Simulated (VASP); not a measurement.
Method: PBE GGA, VASP's PBE PAW potentials (set 64) (plane waves; VASP).

The input files of a VASP run:

### INCAR
```
! general
SYSTEM  =  Be
PREC    =  Accurate
ENCUT   =  400
LREAL   =  .FALSE.
LASPH   =  .TRUE.
ICHARG  =  11

! electronic loop
EDIFF   =  1E-7
NELM    =  100
ALGO    =  Normal

! smearing
ISMEAR  =  0
SIGMA   =  0.05

! functional
GGA     =  PE

! output
LWAVE   =  .FALSE.
LCHARG  =  .FALSE.
LORBIT  =  11
```

**KPOINTS**
```
k-points along high-symmetry lines
10
Line-mode
Reciprocal
  0.000000   0.000000   0.000000 ! GAMMA
  0.000000   0.500000   0.000000 ! M

  0.000000   0.500000   0.000000 ! M
 -0.333333   0.666667   0.000000 ! K

 -0.333333   0.666667   0.000000 ! K
  0.000000   0.000000   0.000000 ! GAMMA

  0.000000   0.000000   0.000000 ! GAMMA
  0.000000   0.000000   0.500000 ! A

  0.000000   0.000000   0.500000 ! A
  0.000000   0.500000   0.500000 ! L

  0.000000   0.500000   0.500000 ! L
 -0.333333   0.666667   0.500000 ! H

 -0.333333   0.666667   0.500000 ! H
  0.000000   0.000000   0.500000 ! A

  0.000000   0.500000   0.500000 ! L
  0.000000   0.500000   0.000000 ! M

 -0.333333   0.666667   0.500000 ! H
 -0.333333   0.666667   0.000000 ! K
```

File POSCAR:
```
Be
1
    1.1333528340    -1.9630245221     0.0000000000
    1.1333528340     1.9630245221     0.0000000000
    0.0000000000     0.0000000000     3.5574884883
Be
2
Direct
  0.3333330000   0.6666670000   0.2500000000
  0.6666670000   0.3333330000   0.7500000000
```

POTCAR, in this order: Be (PBE.64 set). Program: vasp_std. Read from the step before: CHGCAR.

The resulting files:

OSZICAR:
```
       N       E                     dE             d eps       ncg     rms          rms(c)
DAV:   1    -0.307629261803E+01   -0.30763E+01   -0.15339E+03  1110   0.432E+02
DAV:   2    -0.668358031212E+01   -0.36073E+01   -0.33660E+01  1692   0.509E+01
DAV:   3    -0.670853207678E+01   -0.24952E-01   -0.24894E-01  1302   0.383E+00
DAV:   4    -0.670857352078E+01   -0.41444E-04   -0.41445E-04  1656   0.131E-01
DAV:   5    -0.670857363471E+01   -0.11394E-06   -0.11400E-06  1296   0.298E-03
DAV:   6    -0.670857363657E+01   -0.18608E-08   -0.81282E-09  1530   0.203E-04
   1 F= -.67085736E+01 E0= -.67070797E+01  d E =-.298785E-02
```

OUTCAR:
```
 val. band max:        5.9917916153   @ k =  -0.3333   0.6667   0.0000

 cond. band min:       6.2303973925   @ k =   0.0000   0.3889   0.0000



 k-point     1 :       0.0000    0.0000    0.0000
  band No.  band energies     occupation
      1      -4.3288      2.00000
      2       2.6110      2.00000
      3       8.1810      0.00000
      4      22.9340      0.00000
      5      22.9340      0.00000
      6      25.7964      0.00000

 k-point     2 :       0.0000    0.0556    0.0000
  band No.  band energies     occupation
      1      -4.2403      2.00000
      2       2.7270      2.00000
      3       8.2071      0.00000
      4      22.1964      0.00000
      5      22.3770      0.00000
      6      25.8088      0.00000

 k-point     3 :       0.0000    0.1111    0.0000
  band No.  band energies     occupation
      1      -3.9745      2.00000
      2       3.0745      2.00000
      3       8.2793      0.00000
      4      20.4030      0.00000
      5      21.2625      0.00000
      6      25.7616      0.00000

 k-point     4 :       0.0000    0.1667    0.0000
  band No.  band energies     occupation
      1      -3.5311      2.00000
      2       3.6522      2.00000
      3       8.3723      0.00000
      4      18.2024      0.00000
      5      20.0821      0.00000
      6      25.4768      0.00000

 k-point     5 :       0.0000    0.2222    0.0000
  band No.  band energies     occupation
      1      -2.9103      2.00000
      2       4.4582      2.00000
      3       8.4130      0.00000
      4      16.0442      0.00000
      5      18.9980      0.00000
      6      24.0613      0.00000

 k-point     6 :       0.0000    0.2778    0.0000
  band No.  band energies     occupation
      1      -2.1133      2.00000
      2       5.4876      2.00000
      3       8.2178      0.00000
      4      14.2971      0.00000
      5      18.0727      0.00000
      6      21.6910      0.00000

...
```

The density is held fixed in this step, so its total energy and stress have no physical meaning.

The crystal is Be in the hcp structure, a metal. The printed band maximum and minimum don't bound a gap: band 2 is filled at some k-points and empty at others, and the occupations come from the k-points of the path alone, not from a regular mesh. It was relaxed first.
